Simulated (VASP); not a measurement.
# LiTiS (P4/nmm) in VASP: single point with r2SCAN

Aim: the single point of LiTiS with r2SCAN.

Program: VASP 6.6.1. These are calculated values, not measurements. Logs are shortened: lines on timing, memory, paths and dates and some standing lists are left out, and cuts for length are marked.

## 1. The crystal as given

Symmetry: P4/nmm, No. 129, tetragonal system. Conventional cell: a = 3.793 Å, b = 3.793 Å, c = 6.309 Å, α = 90.00°, β = 90.00°, γ = 90.00°. S (site symmetry 4mm) has 4 Ti at 2.36 Å and 1 Li at 2.70 Å as nearest neighbours. Li (site symmetry 4mm) has 5 S at 2.70 to 2.80 Å and 4 Ti at 2.91 Å as nearest neighbours. Ti (site symmetry -4m2) has 4 S at 2.36 Å and 4 Ti at 2.68 Å as nearest neighbours.

The cell was built by a generator and needn't be a form met in nature.

## 2. Single point, r2SCAN, collinear spin, zero start

Input file POSCAR:

```
LiTiS
1.0
    3.7930321300      0.0000000000      0.0000000000
    0.0000000000      3.7930321300      0.0000000000
    0.0000000000      0.0000000000      6.3093852200
S Li Ti
2 2 2
Direct
    0.2500000000      0.2500000000      0.7230000000
    0.7500000000      0.7500000000      0.2770000000
    0.2500000000      0.2500000000      0.1510000000
    0.7500000000      0.7500000000      0.8490000000
    0.7500000000      0.2500000000      0.5000000000
    0.2500000000      0.7500000000      0.5000000000
```

Input file INCAR.step1:

```
PREC = Accurate
ENCUT = 520
ISMEAR = -1
SIGMA = 0.1
LREAL = False
LASPH = True
NELM = 150
ISPIN = 2
MAGMOM = 0 0 0 0 0 0
LMAXMIX = 4
NELECT = 44.0
NBANDS = 34
GGA = PE
ALGO = Normal
EDIFF = 1E-4
LWAVE = True
LCHARG = False
```

Input file INCAR.step2:

```
PREC = Accurate
ENCUT = 520
EDIFF = 1E-6
ISMEAR = -1
SIGMA = 0.1
LREAL = False
LASPH = True
NELM = 150
ALGO = Normal
ISIF = 2
LWAVE = False
LCHARG = False
ISPIN = 2
MAGMOM = 0 0 0 0 0 0
LORBIT = 11
LMAXMIX = 4
METAGGA = R2SCAN
LMIXTAU = True
NELECT = 44.0
NBANDS = 34
ISTART = 1
```

Input file KPOINTS:

```
Automatic mesh
0
Gamma
  6 6 4
```

Potentials or basis: VASP PAW PBE potentials, release 64 (S, Li_sv, Ti_sv).

The run is started by

```sh
$ cat potpaw_PBE.64/S/POTCAR potpaw_PBE.64/Li_sv/POTCAR potpaw_PBE.64/Ti_sv/POTCAR > POTCAR
$ cp INCAR.step1 INCAR
$ mpirun -np 1 vasp_std > vasp.out
$ cp INCAR.step2 INCAR
$ mpirun -np 1 vasp_std > vasp.out
```

OUTCAR:

```text
PREC = Accurate
   ENCUT = 520
   EDIFF = 1E-6
   ISMEAR = -1
   LREAL = False
   LASPH = True
   NELM = 150
   ISIF = 2
   ISPIN = 2
   LORBIT = 11
   METAGGA = R2SCAN
   NELECT = 44.0
   ISTART = 1

 ion  position               nearest neighbor table
   1  0.250  0.250  0.723-   5 2.36   6 2.36   6 2.36   5 2.36
   2  0.750  0.750  0.277-   5 2.36   6 2.36   5 2.36   6 2.36
   3  0.250  0.250  0.151-
   4  0.750  0.750  0.849-
   5  0.750  0.250  0.500-   1 2.36   2 2.36   2 2.36   1 2.36   6 2.68   6 2.68   6 2.68   6 2.68

   6  0.250  0.750  0.500-   1 2.36   2 2.36   1 2.36   2 2.36   5 2.68   5 2.68   5 2.68   5 2.68

  LATTYP: Found a simple tetragonal cell.
 ALAT       =     3.7930321300
 C/A-ratio  =     1.6634146519

  Lattice vectors:

 A1 = (   3.7930321300,   0.0000000000,   0.0000000000)
 A2 = (   0.0000000000,   3.7930321300,   0.0000000000)
 A3 = (   0.0000000000,   0.0000000000,   6.3093852200)

Analysis of symmetry for initial positions (statically):
=====================================================================
 Subroutine PRICEL returns:
 Original cell was already a primitive cell.

 Routine SETGRP: Setting up the symmetry group for a
 simple tetragonal supercell.

 Subroutine GETGRP returns: Found 16 space group operations
 (whereof  4 operations were pure point group operations)
 out of a pool of 16 trial point group operations.

The static configuration has the point symmetry C_2h.
 The point group associated with its full space group is D_4h.

Analysis of symmetry for dynamics (positions and initial velocities):
=====================================================================
 Subroutine PRICEL returns:
 Original cell was already a primitive cell.

 Routine SETGRP: Setting up the symmetry group for a
 simple tetragonal supercell.

 Subroutine GETGRP returns: Found 16 space group operations
 (whereof  4 operations were pure point group operations)
 out of a pool of 16 trial point group operations.

The dynamic configuration has the point symmetry C_2h.
 The point group associated with its full space group is D_4h.

Analysis of structural, dynamic, and magnetic symmetry:
=====================================================================
 Subroutine PRICEL returns:
 Original cell was already a primitive cell.

 Routine SETGRP: Setting up the symmetry group for a
 simple tetragonal supercell.

 Subroutine GETGRP returns: Found 16 space group operations
 (whereof  4 operations were pure point group operations)
 out of a pool of 16 trial point group operations.

The overall configuration has the point symmetry C_2h.
 The point group associated with its full space group is D_4h.

 Subroutine INISYM returns: Found 16 space group operations
 (whereof  4 operations are pure point group operations),
 and found     1 'primitive' translations

----------------------------------------------------------------------------------------

                                     Primitive cell

  volume of cell :      90.7737

  direct lattice vectors                    reciprocal lattice vectors
     3.793032130  0.000000000  0.000000000     0.263641321  0.000000000  0.000000000
     0.000000000  3.793032130  0.000000000     0.000000000  0.263641321  0.000000000
     0.000000000  0.000000000  6.309385220     0.000000000  0.000000000  0.158494047

  length of vectors
     3.793032130  3.793032130  6.309385220     0.263641321  0.263641321  0.158494047

  position of ions in fractional coordinates (direct lattice)
     0.250000000  0.250000000  0.723000000
     0.750000000  0.750000000  0.277000000
     0.250000000  0.250000000  0.151000000
     0.750000000  0.750000000  0.849000000
     0.750000000  0.250000000  0.500000000
     0.250000000  0.750000000  0.500000000

  ion indices of the primitive-cell ions
   primitive index   ion index
                 1           1
                 2           2
                 3           3
                 4           4
                 5           5
                 6           6
[... 30 lines left out ...]
  0.166667  0.000000  0.000000      4.000000
  0.333333  0.000000  0.000000      4.000000
  0.500000  0.000000  0.000000      2.000000
  0.166667  0.166667  0.000000      4.000000
  0.333333  0.166667  0.000000      8.000000
[... 16 lines left out ...]
  0.333333  0.000000  0.500000      4.000000
  0.500000  0.000000  0.500000      2.000000
 [... further k-points ...]
   k-points           NKPTS =     30   k-points in BZ     NKDIM =     30   number of bands    NBANDS=     34
   number of dos      NEDOS =    301   number of ions     NIONS =      6
   total plane-waves  NPLWV =  37632
   dimension x,y,z NGX =    28 NGY =   28 NGZ =   48
   dimension x,y,z NGXF=    56 NGYF=   56 NGZF=   96
   ions per type =               2   2   2
   NGX,Y,Z   is equivalent  to a cutoff of  12.27, 12.27, 12.65 a.u.
   NGXF,Y,Z  is equivalent  to a cutoff of  24.54, 24.54, 25.30 a.u.
 SYSTEM =  unknown system
   PREC   = accura    normal or accurate (medium, high low for compatibility)
   ISTART =      1    job   : 0-new  1-cont  2-samecut
   ICHARG =      0    charge: 1-file 2-atom 10-const
   ISPIN  =      2    spin polarized calculation?
   LNONCOLLINEAR =      F non collinear calculations
   LSORBIT =      F    spin-orbit coupling
   LASPH  =      T    aspherical Exc in radial PAW
   ENCUT  =  520.0 eV  38.22 Ry    6.18 a.u.   7.05  7.05 11.73*2*pi/ulx,y,z
   NELM   =    150;   NELMIN=  2; NELMDL=  0     # of ELM steps
   EDIFF  = 0.1E-05   stopping-criterion for ELM
   LREAL  =      F    real-space projection
   EDIFFG = 0.1E-04   stopping-criterion for IOM
   NSW    =      0    number of steps for IOM
   IBRION =     -1    ionic relax: 0-MD 1-quasi-New 2-CG
   NFREE  =      0    steps in history (QN), initial steepest desc. (CG)
   ISIF   =      2    stress and relaxation
   ISYM   =      2    0-nonsym 1-usesym 2-fastsym
   POTIM  = 0.5000    time-step for ionic-motion
   TEBEG  =    0.0;   TEEND  =   0.0 temperature during run
   PSTRESS=    0.0 pullay stress
   NELECT =      44.0000    total number of electrons
   NUPDOWN=      -1.0000    fix difference up-down
   EMIN   =  10.00;   EMAX   =-10.00  energy-range for DOS
   EFERMI =   0.00;   METHOD = LEGACY
   ISMEAR =    -1;   SIGMA  =   0.10  broadening in eV -4-tet -1-fermi 0-gaus
   EFERMI_NEDOS =   21; number of points for ismear=-14 and -15
   IALGO  =     38    algorithm
   IMIX   =      4    mixing-type and parameters
     AMIX     =   0.40;   BMIX     =  1.00
     AMIX_MAG =   1.60;   BMIX_MAG =  1.00
  volume/ion in A,a.u.               =      15.13       102.10
  Fermi-wavevector in a.u.,A,eV,Ry     =   1.285994  2.430177 22.501059  1.653781
  Thomas-Fermi vector in A             =   2.418095
   LORBIT       =     11    0 simple, 1 ext, 2 COOP (PROOUT), +10 PAW based schemes
   METAGGA = R2SCAN    functional components
   LHFCALC =     F    Hartree Fock is set to
   AEXX    =    0.0000 exact exchange contribution
   IVDW    =     0    specifies the selected vdW correction
   LEPSILON=     F    determine dielectric tensor
   LRPA    =     F    only Hartree local field effects (RPA)
 spin polarized calculation
  energy-cutoff  :      520.00
  volume of cell :       90.77
 maximum number of plane-waves:      2462
   NGX = 15   NGY = 15   NGZ = 23

 number of electron      44.0000006 magnetization       0.0000177

 Free energy of the ion-electron system (eV)
  ---------------------------------------------------
  ext. energy  EPLUGINS =         0.00000000
  ---------------------------------------------------
  free energy    TOTEN  =       -36.47200652 eV

  energy without entropy =      -36.35603456  energy(sigma->0) =      -36.41402054

 E-fermi :   8.5417     XC(G=0): -11.2065

 val. band max:        8.5368150105   @ k =   0.1667   0.0000   0.2500
 cond. band min:       8.5914877099   @ k =   0.1667   0.1667   0.0000
 fundamental gap:      0.0546726994
 Fermi energy:         8.5417199860

 spin component 1

 k-point     1 :       0.0000    0.0000    0.0000
  band No.  band energies     occupation
      1     -50.5609      1.00000
      2     -50.3197      1.00000
      3     -42.0577      1.00000
      4     -42.0525      1.00000
      5     -26.1966      1.00000
      6     -26.1965      1.00000
[... 877 lines left out ...]
     33      13.5697      0.00000
     34      13.5697      0.00000

 [... further k-points ...]

 spin component 2

 k-point     1 :       0.0000    0.0000    0.0000
  band No.  band energies     occupation
      1     -50.5609      1.00000
      2     -50.3197      1.00000
      3     -42.0577      1.00000
      4     -42.0525      1.00000
      5     -26.1965      1.00000
      6     -26.1965      1.00000
[... 877 lines left out ...]
     33      13.5697      0.00000
     34      13.5697      0.00000

 [... further k-points ...]

------------------------ aborting loop because EDIFF is reached ----------------------------------------

  FORCE on cell =-STRESS in cart. coord.  units (eV):
  Direction    XX          YY          ZZ          XY          YZ          ZX
  --------------------------------------------------------------------------------------
  -------------------------------------------------------------------------------------
  Total       24.3838900     24.3838900     24.9248240      0.0000000      0.0000000      0.0000000
  in kB      430.3813926    430.3813926    439.9290034      0.0000000      0.0000000      0.0000000
  external PRESSURE =     433.5639295 kB  Pullay stress =       0.0000000 kB

 VOLUME and BASIS-vectors are now :
 -----------------------------------------------------------------------------
  energy-cutoff  :      520.00
  volume of cell :       90.77
      direct lattice vectors                 reciprocal lattice vectors
     3.793032130  0.000000000  0.000000000     0.263641321  0.000000000  0.000000000
     0.000000000  3.793032130  0.000000000     0.000000000  0.263641321  0.000000000
     0.000000000  0.000000000  6.309385220     0.000000000  0.000000000  0.158494047

 POSITION                                       TOTAL-FORCE (eV/Angst)
 -----------------------------------------------------------------------------------
      0.94826      0.94826      4.56169         0.000000     -0.000000      3.147935
      2.84477      2.84477      1.74770         0.000000      0.000000     -3.147935
      0.94826      0.94826      0.95272        -0.000000      0.000000     -0.484301
      2.84477      2.84477      5.35667        -0.000000      0.000000      0.484301
      2.84477      0.94826      3.15469         0.000000     -0.000000      0.000000
      0.94826      2.84477      3.15469         0.000000     -0.000000      0.000000
 -----------------------------------------------------------------------------------
    total drift:                                0.000000      0.000000      0.000000

  FREE ENERGIE OF THE ION-ELECTRON SYSTEM (eV)
  ---------------------------------------------------
  free  energy   TOTEN  =       -36.4720065196 eV

  energy  without entropy=      -36.3560345637  energy(sigma->0) =      -36.41402054

 total charge

# of ion       s       p       d       tot
------------------------------------------
    1        1.319   2.520   0.000   3.839
    2        1.319   2.520   0.000   3.839
    3        2.033   0.033   0.000   2.065
    4        2.033   0.033   0.000   2.065
    5        2.197   6.196   2.423  10.816
    6        2.197   6.196   2.423  10.816
--------------------------------------------------
tot         11.096  17.497   4.847  33.440

 magnetization (x)

# of ion       s       p       d       tot
------------------------------------------
    1        0.000  -0.000   0.000   0.000
    2        0.000  -0.000   0.000   0.000
    3        0.000   0.000   0.000   0.000
    4        0.000   0.000   0.000   0.000
    5        0.000   0.000   0.000   0.000
    6        0.000   0.000   0.000   0.000
--------------------------------------------------
tot          0.000   0.000   0.000   0.000
```

Run time: 7.9 min. Hardware: 1 thread of AMD EPYC 9R45 (Zen 5), shared host; peak memory 0.29 GiB.

Results:

```yaml
Free_energy: -36.4720 eV
Largest_force: 3.148 eV/Å
Band_gap_on_the_k_mesh: none (metal or under the smearing width)
Net_moment: 0.00 μB per cell
Valence_electrons_inside_the_program's_atomic_spheres: S 3.84; Li 2.06; Ti 10.82
```

Forces in eV/Å, atoms in the order of the input:
```
S    0.000  0.000  3.148
S    0.000  0.000 -3.148
Li   0.000  0.000 -0.484
Li   0.000  0.000  0.484
Ti   0.000  0.000  0.000
Ti   0.000  0.000  0.000
```

Levels at points of the mesh, in eV from the Fermi level:
Spin up:
```csv
k point,band 18,band 19,band 20,band 21,band 22,band 23,band 24,band 25,band 26,band 27
"(0.00, 0.00, 0.00)",-6.04,-2.56,-1.56,-1.48,-0.80,-0.42,1.67,1.67,2.56,2.56
"(0.50, 0.00, 0.00)",-6.14,-1.05,-1.05,-0.69,-0.69,0.15,0.15,0.86,0.86,1.79
"(0.50, 0.50, 0.00)",-6.27,-3.09,-3.09,-2.12,-2.12,0.86,0.86,1.59,1.59,2.07
"(0.00, 0.00, 0.50)",-5.82,-2.65,-2.55,-0.85,-0.10,0.38,1.21,1.77,1.77,2.06
"(0.50, 0.00, 0.50)",-6.14,-1.56,-1.56,-0.72,-0.72,0.24,0.24,0.37,0.37,2.21
"(0.50, 0.50, 0.50)",-6.25,-3.05,-3.05,-1.59,-1.59,-0.08,-0.08,2.07,2.07,3.07
```
Spin down:
```tsv
k point	band 20	band 21	band 22	band 23	band 24	band 25
(0.00, 0.00, 0.00)	-1.56	-1.48	-0.80	-0.42	1.67	1.67
(0.50, 0.00, 0.00)	-1.05	-0.69	-0.69	0.15	0.15	0.86
(0.50, 0.50, 0.00)	-3.09	-2.12	-2.12	0.86	0.86	1.59
(0.00, 0.00, 0.50)	-2.55	-0.85	-0.10	0.38	1.21	1.77
(0.50, 0.00, 0.50)	-1.56	-0.72	-0.72	0.24	0.24	0.37
(0.50, 0.50, 0.50)	-3.05	-1.59	-1.59	-0.08	-0.08	2.07
```

Caveat: the cell carries a net charge on a neutralising background, which shifts energy and pressure; the cell is charged against a uniform background, so pressure and absolute levels hang on convention; the cutoff is under 1.25 times the usual one of these potentials, so pressure, stress and relaxed cells hold a basis-set (Pulay) error; the pressure on the cell as given is tens of GPa; the PAW data sets were made with another functional, which shifts forces and pressure a little.
